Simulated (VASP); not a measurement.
The cell holds one Tl (hcp) (0 0 0 1) slab, with vacuum along c, ions free to move until forces fall under 0.03 eV/Å, no reconstruction beyond this cell, dipole correction on.

```
CELL_PARAMETERS angstrom
      3.59299     0.00000     0.00000
     -1.79650     3.11162     0.00000
      0.00000     0.00000    26.55757
ATOMIC_POSITIONS crystal
  Tl 0.66667 0.33333 0.44974
  Tl 0.33333 0.66667 0.34694
  Tl 0.66667 0.33333 0.65306
  Tl 0.33333 0.66667 0.55026
```

These are PBE GGA, VASP's PBE PAW potentials (set 64) (plane waves; VASP) values and carry that method's errors. Run with 400 eV cut-off, 9×9×1 Γ-centred mesh, first-order Methfessel-Paxton smearing of 0.10 eV, potentials Tl_d.

Slab and bulk use different k-meshes, so the surface energy is good to a few per cent at best. Unless said otherwise, spin-orbit coupling is left out, though it shifts the bands of the heavy elements here.

Task: Predict its surface energy, work function, band gap (on the k-mesh).

Result: 
```
Item                                                        Result
------------------------  ----------------------------------------
surface energy                                           0.26 J/m²
work function                                              3.43 eV
band gap (on the k-mesh)  none (metal, semimetal or under 0.01 eV)
```

The cell is a thin slab with vacuum, built from Tl (hcp): (001) face.
